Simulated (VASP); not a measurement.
OSZICAR of a VASP run on GaC32Si31:

### OSZICAR
```
       N       E                     dE             d eps       ncg     rms          rms(c)
DAV:   1     0.138096583529E+04    0.13810E+04   -0.11476E+05   322   0.123E+03
DAV:   2    -0.377684362468E+03   -0.17587E+04   -0.16587E+04   435   0.267E+02
DAV:   3    -0.520857319339E+03   -0.14317E+03   -0.14156E+03   380   0.772E+01
DAV:   4    -0.524809750518E+03   -0.39524E+01   -0.39389E+01   388   0.144E+01
DAV:   5    -0.524914409087E+03   -0.10466E+00   -0.10445E+00   388   0.227E+00    0.497E+01
RMM:   6    -0.462852898316E+03    0.62062E+02   -0.18321E+02   322   0.234E+01    0.233E+01
RMM:   7    -0.464203700973E+03   -0.13508E+01   -0.79041E+01   322   0.163E+01    0.110E+01
RMM:   8    -0.463235058346E+03    0.96864E+00   -0.90517E+00   322   0.642E+00    0.368E+00
RMM:   9    -0.463167780817E+03    0.67278E-01   -0.65528E-01   322   0.232E+00    0.132E+00
RMM:  10    -0.463101311311E+03    0.66470E-01   -0.24078E-01   325   0.940E-01    0.381E-01
RMM:  11    -0.463107945755E+03   -0.66344E-02   -0.56398E-02   344   0.431E-01    0.212E-01
RMM:  12    -0.463108836207E+03   -0.89045E-03   -0.52295E-03   323   0.172E-01    0.648E-02
RMM:  13    -0.463108807686E+03    0.28521E-04   -0.22394E-03   324   0.904E-02    0.523E-02
RMM:  14    -0.463108828635E+03   -0.20949E-04   -0.62867E-04   325   0.502E-02    0.209E-02
RMM:  15    -0.463108810839E+03    0.17797E-04   -0.10099E-04   310   0.201E-02    0.147E-02
RMM:  16    -0.463108816922E+03   -0.60829E-05   -0.20035E-05   205   0.888E-03
   1 F= -.46310882E+03 E0= -.46310882E+03  d E =-.463109E+03
       N       E                     dE             d eps       ncg     rms          rms(c)
DAV:   1    -0.463507567091E+03   -0.39876E+00   -0.51803E+02   330   0.514E+01    0.969E+00
RMM:   2    -0.463967367839E+03   -0.45980E+00   -0.14937E+01   322   0.951E+00    0.320E+00
RMM:   3    -0.463786630180E+03    0.18074E+00   -0.22029E+00   323   0.344E+00    0.250E+00
RMM:   4    -0.463731690369E+03    0.54940E-01   -0.72133E-01   326   0.155E+00    0.100E+00
RMM:   5    -0.463742546747E+03   -0.10856E-01   -0.13416E-01   348   0.706E-01    0.585E-01
RMM:   6    -0.463741985057E+03    0.56169E-03   -0.26071E-02   325   0.324E-01    0.203E-01
RMM:   7    -0.463741744576E+03    0.24048E-03   -0.51854E-03   326   0.158E-01    0.615E-02
RMM:   8    -0.463741867773E+03   -0.12320E-03   -0.20793E-03   333   0.818E-02    0.419E-02
RMM:   9    -0.463741864840E+03    0.29330E-05   -0.32105E-04   339   0.379E-02    0.185E-02
RMM:  10    -0.463741870079E+03   -0.52390E-05   -0.11132E-04   306   0.191E-02    0.894E-03
RMM:  11    -0.463741870787E+03   -0.70775E-06   -0.13435E-05   200   0.832E-03
   2 F= -.46374187E+03 E0= -.46374187E+03  d E =-.633054E+00
       N       E                     dE             d eps       ncg     rms          rms(c)
DAV:   1    -0.464774052306E+03   -0.10322E+01   -0.11594E+02   332   0.261E+01    0.302E+00
RMM:   2    -0.464768957649E+03    0.50947E-02   -0.21368E+00   322   0.353E+00    0.136E+00
RMM:   3    -0.464721512130E+03    0.47446E-01   -0.43332E-01   322   0.141E+00    0.808E-01
RMM:   4    -0.464724281128E+03   -0.27690E-02   -0.10805E-01   326   0.629E-01    0.457E-01
RMM:   5    -0.464725481772E+03   -0.12006E-02   -0.16044E-02   330   0.278E-01    0.150E-01
RMM:   6    -0.464725869557E+03   -0.38779E-03   -0.43860E-03   345   0.127E-01    0.468E-02
RMM:   7    -0.464725873158E+03   -0.36010E-05   -0.63094E-04   330   0.557E-02    0.241E-02
RMM:   8    -0.464725877770E+03   -0.46118E-05   -0.13673E-04   331   0.263E-02    0.102E-02
RMM:   9    -0.464725878721E+03   -0.95051E-06   -0.38318E-05   234   0.134E-02
   3 F= -.46472588E+03 E0= -.46472588E+03  d E =-.161706E+01
       N       E                     dE             d eps       ncg     rms          rms(c)
DAV:   1    -0.464862031962E+03   -0.13615E+00   -0.27501E+01   340   0.135E+01    0.145E+00
RMM:   2    -0.464866255202E+03   -0.42232E-02   -0.62504E-01   322   0.190E+00    0.738E-01
RMM:   3    -0.464855938569E+03    0.10317E-01   -0.14779E-01   322   0.791E-01    0.337E-01
RMM:   4    -0.464858241456E+03   -0.23029E-02   -0.37750E-02   335   0.362E-01    0.185E-01
RMM:   5    -0.464858164094E+03    0.77362E-04   -0.39132E-03   324   0.155E-01    0.811E-02
RMM:   6    -0.464858258940E+03   -0.94846E-04   -0.12294E-03   334   0.783E-02    0.303E-02
RMM:   7    -0.464858273755E+03   -0.14815E-04   -0.34029E-04   337   0.356E-02    0.163E-02
RMM:   8    -0.464858268153E+03    0.56022E-05   -0.64603E-05   283   0.178E-02
   4 F= -.46485827E+03 E0= -.46485827E+03  d E =-.132389E+00
       N       E                     dE             d eps       ncg     rms          rms(c)
DAV:   1    -0.464884872501E+03   -0.26599E-01   -0.23193E+00   356   0.387E+00    0.422E-01
RMM:   2    -0.464885235339E+03   -0.36284E-03   -0.52892E-02   322   0.552E-01    0.214E-01
RMM:   3    -0.464884419894E+03    0.81545E-03   -0.12522E-02   322   0.229E-01    0.101E-01
RMM:   4    -0.464884609022E+03   -0.18913E-03   -0.32091E-03   335   0.105E-01    0.551E-02
RMM:   5    -0.464884602561E+03    0.64613E-05   -0.33592E-04   323   0.450E-02    0.222E-02
RMM:   6    -0.464884612006E+03   -0.94456E-05   -0.10932E-04   323   0.228E-02    0.870E-03
RMM:   7    -0.464884612471E+03   -0.46491E-06   -0.27067E-05   218   0.103E-02
   5 F= -.46488461E+03 E0= -.46488461E+03  d E =-.158734E+00
       N       E                     dE             d eps       ncg     rms          rms(c)
DAV:   1    -0.464915005052E+03   -0.30393E-01   -0.47241E+00   348   0.568E+00    0.553E-01
RMM:   2    -0.464915737315E+03   -0.73226E-03   -0.75980E-02   322   0.688E-01    0.253E-01
RMM:   3    -0.464914351922E+03    0.13854E-02   -0.15526E-02   322   0.280E-01    0.105E-01
RMM:   4    -0.464914494351E+03   -0.14243E-03   -0.35265E-03   326   0.120E-01    0.498E-02
RMM:   5    -0.464914531948E+03   -0.37597E-04   -0.57316E-04   341   0.526E-02    0.239E-02
RMM:   6    -0.464914538515E+03   -0.65670E-05   -0.11164E-04   325   0.233E-02    0.709E-03
RMM:   7    -0.464914539809E+03   -0.12940E-05   -0.19114E-05   202   0.101E-02
   6 F= -.46491454E+03 E0= -.46491454E+03  d E =-.299273E-01
       N       E                     dE             d eps       ncg     rms          rms(c)
DAV:   1    -0.464914544614E+03   -0.60990E-05   -0.84720E-04   364   0.766E-02    0.728E-03
RMM:   2    -0.464914544655E+03   -0.41477E-07   -0.11975E-05   192   0.842E-03    0.330E-03
RMM:   3    -0.464914544479E+03    0.17613E-06   -0.21393E-06   191   0.329E-03    0.150E-03
RMM:   4    -0.464914544462E+03    0.16975E-07   -0.11204E-07    71   0.144E-03
   7 F= -.46491454E+03 E0= -.46491454E+03  d E =-.299320E-01
       N       E                     dE             d eps       ncg     rms          rms(c)
DAV:   1    -0.464920171870E+03   -0.56274E-02   -0.68426E-01   347   0.219E+00    0.235E-01
RMM:   2    -0.464920666138E+03   -0.49427E-03   -0.15403E-02   322   0.308E-01    0.111E-01
RMM:   3    -0.464920568688E+03    0.97451E-04   -0.29898E-03   327   0.122E-01    0.571E-02
RMM:   4    -0.464920573387E+03   -0.46997E-05   -0.62398E-04   333   0.527E-02    0.236E-02
RMM:   5    -0.464920581388E+03   -0.80009E-05   -0.10348E-04   321   0.226E-02    0.105E-02
RMM:   6    -0.464920582449E+03   -0.10604E-05   -0.17042E-05   196   0.989E-03
   8 F= -.46492058E+03 E0= -.46492058E+03  d E =-.603799E-02
       N       E                     dE             d eps       ncg     rms          rms(c)
DAV:   1    -0.464920630159E+03   -0.48771E-04   -0.64878E-03   388   0.213E-01    0.230E-02
RMM:   2    -0.464920635534E+03   -0.53746E-05   -0.14997E-04   322   0.305E-02    0.109E-02
RMM:   3    -0.464920634970E+03    0.56386E-06   -0.30107E-05   214   0.121E-02    0.568E-03
RMM:   4    -0.464920635014E+03   -0.44616E-07   -0.52236E-06   184   0.498E-03
   9 F= -.46492064E+03 E0= -.46492064E+03  d E =-.609055E-02
       N       E                     dE             d eps       ncg     rms          rms(c)
DAV:   1    -0.464922570200E+03   -0.19352E-02   -0.27905E-01   324   0.140E+00    0.137E-01
RMM:   2    -0.464922565138E+03    0.50620E-05   -0.40501E-03   322   0.157E-01    0.590E-02
RMM:   3    -0.464922514604E+03    0.50534E-04   -0.97437E-04   326   0.664E-02    0.253E-02
RMM:   4    -0.464922527543E+03   -0.12939E-04   -0.20012E-04   336   0.283E-02    0.134E-02
RMM:   5    -0.464922529437E+03   -0.18944E-05   -0.28258E-05   213   0.121E-02
  10 F= -.46492253E+03 E0= -.46492253E+03  d E =-.189442E-02
```

Q: Which electronic solver shows in the log?

A: It is blocked Davidson (ALGO = Normal, or the opening steps of other solvers) and then RMM-DIIS (ALGO = Fast or VeryFast). The INCAR had ALGO = Fast.

Q: Can the final energy be trusted as converged?

A: The run converged. It stopped with EDIFF = 1E-5, NELM = 100, NSW = 60 and EDIFFG = -0.03 after 10 ionic steps (PBE GGA, plane waves, VASP's PBE PAW potentials (set 64)).  The cell is charged, with a uniform compensating background. The supercell is sampled at Γ alone, which is coarse: total energies, pressure and levels can be off, energies of defects by several tenths of an eV.

The cell is a supercell with a defect, built from SiC (zinc blende): Ga_Si, charge -1. The run is not spin-polarised, so no state with unpaired spins was tried.
